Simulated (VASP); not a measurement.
Method: PBE GGA, VASP's PBE PAW potentials (set 64) (plane waves; VASP 6.6.1).

The input files of a VASP run:

### POSCAR
```
PtSe2
1.0
  3.7696556113   0.0000000000   0.0000000000
 -1.8848278056   3.2646176336   0.0000000000
  0.0000000000   0.0000000000   5.7752973207
Pt Se
1 2
Direct
  0.0000000000   0.0000000000   0.0000000000
  0.6666670000   0.3333330000   0.7756658068
  0.3333330000   0.6666670000   0.2243341932
```

File KPOINTS:
```
Automatic mesh
0
Gamma
6 6 4
0 0 0
```

**INCAR**
```
SYSTEM = PtSe2
PREC = Accurate
ENCUT = 400
EDIFF = 1E-6
NELM = 100
ALGO = Normal
LREAL = .FALSE.
LASPH = .TRUE.
ISMEAR = 0
SIGMA = 0.05
GGA = PE
LMAXMIX = 6
LWAVE = .FALSE.
LCHARG = .FALSE.
IBRION = 2
ISIF = 3
NSW = 60
EDIFFG = -0.02
```

POTCAR, in this order: Pt Se (PBE.64 set). Program: vasp_std.

Without a dispersion term in the relaxation, distances and binding between the weakly bound layers, chains or molecules are unreliable, and so is what depends on them.

Task: Predict the energy per atom (σ→0), volume per atom.

Result: 
```yaml
energy per atom (σ→0): -4.765 eV/atom
volume_per_atom: 24.08 Å^3/atom
```

### OSZICAR
```
...
DAV:   2    -0.142980568375E+02    0.10367E-01   -0.71251E-02   762   0.279E+00    0.370E-01
DAV:   3    -0.142957932618E+02    0.22636E-02   -0.46669E-03   818   0.772E-01    0.139E-01
DAV:   4    -0.142952434633E+02    0.54980E-03   -0.40615E-03   727   0.350E-01    0.618E-02
DAV:   5    -0.142952325864E+02    0.10877E-04   -0.19868E-04   811   0.109E-01    0.415E-02
DAV:   6    -0.142952401560E+02   -0.75696E-05   -0.27401E-05   860   0.513E-02    0.115E-02
DAV:   7    -0.142952415925E+02   -0.14364E-05   -0.38788E-06   744   0.183E-02    0.280E-03
DAV:   8    -0.142952420019E+02   -0.40943E-06   -0.50791E-07   570   0.562E-03
   9 F= -.14295242E+02 E0= -.14295242E+02  d E =-.141063E-02
```

The structure comes from a computed database's PtSe2 entry (P-3m1); how it stands against other phases isn't given here. This run relaxes it. Symmetry was kept, so distortions that lower it aren't found. The start is the result of an earlier pass. The run stopped on its force threshold while the cell was still growing (71.40, 71.68 and 72.25 Å^3 in the last three steps), so the volume is where this run ended, not a converged PBE minimum; the energy hardly changes along this soft direction.
